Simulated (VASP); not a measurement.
All values below come from PBE GGA, VASP's PBE PAW potentials (set 64) (plane waves; VASP).

VASP input:

File KPOINTS:
```
Automatic mesh
0
Gamma
1 1 1
0 0 0
```

File POSCAR:
```
LiZn35O36
1
    4.9323206973    -8.5430314063     0.0000000000
    4.9323206973     8.5430314063     0.0000000000
    0.0000000000     0.0000000000    10.5847754337
Zn O Li
35 36 1
Direct
  0.2225070728   0.1116797906   0.2512873677
  0.1114785531   0.2229288265   0.0007152380
  0.2226061555   0.1118311394   0.7497830891
  0.1140012920   0.2267263187   0.4996358415
  0.2242962690   0.4454884642   0.2552256862
  0.1114274347   0.5552017947   0.0007109775
  0.2266341810   0.4467034272   0.7475706736
  0.1137475217   0.5538640378   0.4996771909
  0.2225666877   0.7774633728   0.2513202090
  0.1111409435   0.8888647111   0.0008331691
  0.2226913899   0.7774360403   0.7498345742
  0.1110640832   0.8887203327   0.5010501511
  0.5550158833   0.1107713930   0.2519214061
  0.4448789059   0.2230291431   0.0007999319
  0.5552834039   0.1110252955   0.7500095717
  0.4457867897   0.2266227669   0.4997955602
  0.5542538308   0.4454787626   0.2554025396
  0.4445791017   0.5556937866   0.9991794617
  0.5532612154   0.4467750800   0.7474329793
  0.5544037215   0.7753714018   0.2555896623
  0.4448616853   0.8885236700   0.0009652335
  0.5534207345   0.7733056430   0.7475110872
  0.4459425309   0.8856243143   0.4998716937
  0.8890935099   0.1107697018   0.2519390701
  0.7777883621   0.2222503649   0.0010204099
  0.8891766941   0.1111131731   0.7499897485
  0.7777074386   0.2221503403   0.4997823255
  0.8891142968   0.4450430653   0.2519076829
  0.7770032095   0.5551332912   0.0008620554
  0.8890609529   0.4448282814   0.7498365371
  0.7723080955   0.5538801096   0.4996739943
  0.8883065321   0.7774468104   0.2513068098
  0.7770619750   0.8885538960   0.0009426730
  0.8881985627   0.7773680358   0.7498687922
  0.7729684734   0.8854274855   0.4999340166
  0.2217899226   0.1104139448   0.4404964043
  0.1111596111   0.2224027097   0.1899842143
  0.2222372259   0.1110361295   0.9399130750
  0.1108357803   0.2220229278   0.6903429695
  0.2222648701   0.4444968330   0.4407386737
  0.1111397393   0.5554278832   0.1899637563
  0.2217277688   0.4441876026   0.9391433101
  0.1107816818   0.5555344896   0.6903505642
  0.2219852406   0.7779384238   0.4405070921
  0.1110953870   0.8888434905   0.1904255369
  0.2223250723   0.7778537731   0.9399430112
  0.1111331877   0.8888668489   0.6908810532
  0.5546591992   0.1105924388   0.4410187404
  0.4445996979   0.2224848590   0.1900708552
  0.5555555553   0.1110558891   0.9401286065
  0.4445641064   0.2220269089   0.6904144664
  0.5545528895   0.4445326492   0.4409638471
  0.4443199584   0.5554941535   0.1879127557
  0.5558526753   0.4441944717   0.9390009309
  0.4443466101   0.5555955692   0.6894617047
  0.5551028931   0.7769249809   0.4410866493
  0.4446708693   0.8886612557   0.1902418316
  0.5559401032   0.7784473249   0.9390835546
  0.4446472072   0.8892929963   0.6904915886
  0.8890103830   0.1104036696   0.4410320197
  0.7777784863   0.2222454706   0.1906942845
  0.8888608505   0.1110788634   0.9401108141
  0.7777902653   0.2222530651   0.6900975432
  0.8887614431   0.4452062599   0.4410087704
  0.7772604246   0.5553375917   0.1901322784
  0.8888414967   0.4444246894   0.9399900169
  0.7779510571   0.5555124576   0.6903000509
  0.8893312356   0.7778786354   0.4405074208
  0.7773998569   0.8886516856   0.1902043706
  0.8889204369   0.7777784287   0.9400026014
  0.7781696473   0.8893100371   0.6905480278
  0.4439716746   0.5551005241   0.5002711988
```

INCAR:
```
ALGO=Fast
EDIFF=1E-6
ENCUT=400
GGA=PE
ISMEAR=0
ISPIN=2
ISYM=0
LASPH=.TRUE.
LCHARG=.FALSE.
LHYPERFINE=.TRUE.
LMAXMIX=4
LORBIT=11
LREAL=Auto
LWAVE=.TRUE.
MAGMOM=72*0.0139
NELECT=639.0
NELM=100
NELMIN=4
NUPDOWN=1
PREC=Normal
SIGMA=0.05
SYSTEM=LiZn35O36
```

POTCAR, in this order: Zn O Li (PBE.64 set). Program: vasp_gam. Read from the step before: WAVECAR.

The run wrote:

OSZICAR:
```
       N       E                     dE             d eps       ncg     rms          rms(c)
DAV:   1    -0.318096367893E+03   -0.31810E+03   -0.14000E-05  2048   0.611E-02    0.525E-03
RMM:   2    -0.318096367478E+03    0.41592E-06   -0.70009E-06  1681   0.761E-03    0.311E-03
RMM:   3    -0.318096367161E+03    0.31688E-06   -0.12143E-06  1115   0.270E-03    0.112E-03
RMM:   4    -0.318096367039E+03    0.12160E-06   -0.39382E-07  1062   0.132E-03
   1 F= -.31809637E+03 E0= -.31809637E+03  d E =-.108322E-16  mag=     1.0000
```

### OUTCAR
```
------------------------ aborting loop because EDIFF is reached ----------------------------------------
  FORCE on cell =-STRESS in cart. coord.  units (eV):
  Direction    XX          YY          ZZ          XY          YZ          ZX
  --------------------------------------------------------------------------------------
  Total       -6.9215035     -6.4055132    -10.0152346     -0.0015033     -0.0035509      0.0031377
  in kB      -12.4318590    -11.5050778    -17.9885747     -0.0027001     -0.0063778      0.0056357
  external PRESSURE =     -13.9751705 kB  Pullay stress =       0.0000000 kB
  volume of cell :      892.02
      direct lattice vectors                 reciprocal lattice vectors
     4.932320697 -8.543031406  0.000000000     0.101372159 -0.058527234  0.000000000
     4.932320697  8.543031406  0.000000000     0.101372159  0.058527234  0.000000000
     0.000000000  0.000000000 10.584775434     0.000000000  0.000000000  0.094475316
 POSITION                                       TOTAL-FORCE (eV/Angst)
 -----------------------------------------------------------------------------------
      1.64832     -0.94680      2.65982         0.000443      0.001198     -0.004288
      1.64940      0.95212      0.00757         0.010130      0.008193      0.006426
      1.64955     -0.94635      7.93629         0.001842      0.002075      0.009989
      1.68058      0.96301      5.28853        -0.003404     -0.002431      0.004382
      3.30359      1.88965      2.70151         0.001242     -0.002841      0.002359
      3.28803      3.79118      0.00753        -0.003243     -0.014526      0.003931
      3.32112      1.88006      7.91287         0.000931     -0.002814     -0.010633
      3.29287      3.75993      5.28897        -0.000018     -0.000264      0.000131
      4.93247      4.74050      2.66017        -0.002389      0.001681     -0.005425
      4.93235      6.64412      0.00882        -0.000017      0.000916      0.001994
      4.93295      4.73920      7.93683         0.000624     -0.000780      0.009487
      4.93126      6.64354      5.30350        -0.001022      0.003664     -0.002850
      3.28388     -3.79519      2.66653         0.000234      0.002892      0.000210
      3.29434     -1.89527      0.00847         0.009733      0.002859      0.002150
      3.28645     -3.79531      7.93868        -0.000100     -0.001372      0.007496
      3.31654     -1.87233      5.29022        -0.000567      0.001074      0.000824
      4.93100     -0.92927      2.70338        -0.001512      0.002011     -0.001254
      4.93367      0.94926     10.57609        -0.002610      0.000658     -0.010048
      4.93250     -0.90971      7.91141        -0.001821     -0.001674     -0.005714
      6.55888      1.88773      2.70536         0.000605     -0.000397     -0.001700
      6.57668      3.79022      0.01022         0.004400     -0.012710      0.001438
      6.54384      1.87848      7.91224         0.001363      0.001148     -0.006348
      6.56771      3.75622      5.29103         0.001670      0.004878     -0.002336
      4.93165     -6.64924      2.66672         0.000972     -0.003049     -0.000810
      4.93251     -4.74598      0.01080        -0.001890     -0.001510      0.008666
      4.93375     -6.64702      7.93847        -0.004113      0.000617      0.005445
      4.93162     -4.74614      5.29008        -0.001838      0.000960     -0.003350
      6.58049     -3.79371      2.66639        -0.000650      0.001301     -0.000290
      6.57052     -1.89544      0.00912        -0.010709      0.004744      0.002269
      6.57917     -3.79509      7.93685        -0.005979      0.002945      0.003963
      6.54119     -1.86604      5.28894         0.011280     -0.011968      0.002719
      8.21603     -0.94708      2.66003        -0.000687      0.002140     -0.003424
      8.21535      0.95248      0.00998        -0.008866      0.006955      0.002319
      8.21511     -0.94683      7.93719        -0.000926      0.000420      0.013021
      8.17974      0.96074      5.29169         0.007909      0.005064     -0.003464
      1.63854     -0.95149      4.66256        -0.001483     -0.000328     -0.005706
      1.64524      0.95035      2.01094        -0.000166      0.000386      0.000110
      1.64381     -0.94999      9.94877        -0.002055     -0.001495      0.009114
      1.64177      0.94988      7.30713        -0.007800     -0.005456      0.002445
      3.28868      1.89853      4.66512        -0.001929      0.004937      0.001150
      3.28773      3.79557      2.01072        -0.001388      0.001316     -0.000013
      3.28451      1.90048      9.94062        -0.003664      0.003463     -0.011215
      3.28649      3.79954      7.30721        -0.000844      0.009427      0.002209
      4.93194      4.74953      4.66267        -0.003514      0.004652     -0.004450
      4.93202      6.64433      2.01561         0.000313     -0.001743     -0.009940
      4.93320      4.74590      9.94909        -0.003691      0.003475      0.010485
      4.93232      6.64420      7.31282         0.000579     -0.001239     -0.002573
      3.28123     -3.79368      4.66808        -0.003927      0.000408     -0.001922
      3.29027     -1.89753      2.01186        -0.002482     -0.000842     -0.002809
      3.28794     -3.79737      9.95105         0.007354     -0.000012      0.006532
      3.28784     -1.90114      7.30788        -0.010870     -0.003569      0.002712
      4.92781     -0.93991      4.66750         0.000116     -0.017550     -0.006528
      4.93140      0.94976      1.98901         0.000572      0.001284      0.000883
      4.93255     -0.95390      9.93911        -0.000723     -0.002068     -0.004829
      4.93204      0.95040      7.29780        -0.001118     -0.000936      0.006538
      6.56999      1.89503      4.66880         0.007381      0.000279     -0.001152
      6.57642      3.79302      2.01367        -0.001085      0.004862     -0.008531
      6.58163      1.90089      9.93999        -0.001263     -0.001157     -0.005582
      6.57942      3.79862      7.30870        -0.003489      0.010822      0.000290
      4.92943     -6.65166      4.66822         0.002952      0.000911     -0.002270
      4.93244     -4.74594      2.01846         0.000005     -0.000518     -0.003100
      4.93202     -6.64462      9.95086         0.003397      0.005404      0.004839
      4.93253     -4.74597      7.30453         0.001672      0.000087     -0.002891
      6.57956     -3.78931      4.66798         0.004675     -0.007719     -0.002570
      6.57280     -1.89589      2.01251         0.002438     -0.003553     -0.004471
      6.57610     -3.79667      9.94958        -0.002844     -0.003027      0.006102
      6.57707     -1.90030      7.30667         0.007434     -0.003906      0.004804
      8.22321     -0.95214      4.66267         0.002234      0.000981     -0.004692
      8.21750      0.95043      2.01327         0.000826      0.000179     -0.006059
      8.22069     -0.94949      9.94972         0.003613     -0.005014      0.009932
      8.22454      0.94948      7.30930         0.003918     -0.005380     -0.000875
      4.92774      0.94938      5.29526         0.003836      0.010582     -0.003251
 -----------------------------------------------------------------------------------
    total drift:                               -0.002727      0.014979      0.077107
  FREE ENERGIE OF THE ION-ELECTRON SYSTEM (eV)
  ---------------------------------------------------
  free  energy   TOTEN  =      -318.0963670390 eV

  energy  without entropy=     -318.0963670390  energy(sigma->0) =     -318.09636704

 total charge

# of ion       s       p       d       tot
------------------------------------------
    1        0.453   0.458   9.892  10.803
    2        0.452   0.458   9.893  10.803
    3        0.453   0.460   9.893  10.806
    4        0.454   0.462   9.893  10.809
    5        0.454   0.458   9.891  10.803
    6        0.452   0.458   9.893  10.803
    7        0.453   0.462   9.894  10.809
    8        0.454   0.462   9.893  10.808
    9        0.453   0.458   9.892  10.803
   10        0.452   0.457   9.892  10.802
   11        0.453   0.460   9.894  10.806
   12        0.452   0.460   9.894  10.807
...
```
(Selected blocks of OUTCAR.)

**OUTCAR**
```
 val. band max:        1.5663533870   @ k =   0.0000   0.0000   0.0000

 cond. band min:       1.6177782254   @ k =   0.0000   0.0000   0.0000


 Fermi energy:         1.8614548109

 spin component 1

 k-point     1 :       0.0000    0.0000    0.0000
  band No.  band energies     occupation
      1     -16.9359      1.00000
      2     -16.6237      1.00000
      3     -16.5902      1.00000
      4     -16.5485      1.00000
      5     -16.5218      1.00000
      6     -16.5214      1.00000
      7     -16.4840      1.00000
      8     -16.4833      1.00000
      9     -16.4348      1.00000
     10     -16.3689      1.00000
     11     -16.3284      1.00000
     12     -16.3240      1.00000
     13     -16.3234      1.00000
     14     -16.3121      1.00000
     15     -16.3118      1.00000
     16     -16.3101      1.00000
     17     -16.3093      1.00000
     18     -16.2799      1.00000
     19     -16.2555      1.00000
     20     -16.2539      1.00000
     21     -16.2530      1.00000
     22     -16.2099      1.00000
     23     -16.1927      1.00000
     24     -16.1921      1.00000
     25     -16.1674      1.00000
     26     -16.1506      1.00000
     27     -16.1461      1.00000
     28     -16.1459      1.00000
     29     -16.1276      1.00000
     30     -16.1270      1.00000
     31     -16.1063      1.00000
     32     -16.1060      1.00000
     33     -15.7662      1.00000
     34     -15.6928      1.00000
     35     -15.6875      1.00000
     36     -15.6828      1.00000
     37      -5.0932      1.00000
     38      -5.0778      1.00000
     39      -5.0771      1.00000
     40      -5.0753      1.00000
     41      -5.0592      1.00000
     42      -5.0590      1.00000
     43      -5.0515      1.00000
     44      -5.0513      1.00000
     45      -5.0346      1.00000
     46      -5.0228      1.00000
     47      -5.0226      1.00000
     48      -5.0143      1.00000
     49      -4.9670      1.00000
...
```

At this cut-off the stress carries a Pulay error, which pulls relaxed volumes low. The cell is charged, with a uniform compensating background.  The supercell is sampled at Γ alone, which is coarse: total energies, pressure and levels can be off, energies of defects by several tenths of an eV.

The cell is a supercell with a defect, built from ZnO (wurtzite): Li_Zn, charge -2. The unpaired electron isn't bound to the defect: it sits in the conduction band, spread over the whole cell. The "val. band max" printed above is this filled conduction level, so its distance to the "cond. band min" isn't the band gap of ZnO.
